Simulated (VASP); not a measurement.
Elastic constants (GPa) of a crystal from LDA (Ceperley-Alder, Perdew-Zunger), VASP's LDA PAW potentials (set 64) in VASP:

|  | xx | yy | zz | yz | xz | xy |
|---|---|---|---|---|---|---|
| xx | 117.4 | 23.4 | 28.6 | 18.1 | 0.0 | 0.0 |
| yy | 23.4 | 117.4 | 28.6 | -18.1 | 0.0 | 0.0 |
| zz | 28.6 | 28.6 | 51.6 | 0.0 | 0.0 | 0.0 |
| yz | 18.1 | -18.1 | 0.0 | 39.4 | 0.0 | 0.0 |
| xz | 0.0 | 0.0 | 0.0 | 0.0 | 39.4 | 18.1 |
| xy | 0.0 | 0.0 | 0.0 | 0.0 | 18.1 | 47.0 |

Problem. Work out the Voigt, Reuss and Hill moduli, Young's modulus and Poisson's ratio.

Solution. All eigenvalues are positive (smallest 24.7 GPa), so the crystal is stable. K_V = (C11+C22+C33+2(C12+C13+C23))/9 = (286.4 + 2×80.6)/9 = 49.7 GPa; G_V = (286.4 − 80.6 + 3×125.8)/15 = 38.9 GPa. From the compliances, K_R = 43.4 GPa and G_R = 30.1 GPa. Hill: K = 46.6 GPa, G = 34.5 GPa, E = 9KG/(3K+G) = 82.9 GPa, ν = (3K−2G)/(2(3K+G)) = 0.203. K/G = 1.35, below Pugh's 1.75; universal anisotropy A^U = 1.61.

Problem. With a density of 6.06 g/cm³, what are the mean sound speeds?

Solution. v_l = √((K+4G/3)/ρ) = 3.91 km/s and v_t = √(G/ρ) = 2.39 km/s. The crystal is BaGaSnH (space group P3m1), trigonal.

The structure comes from a computed database's BaGaSnH entry (P3m1); how it stands against other phases isn't given here. It was relaxed first, which changed the volume by -10 %.
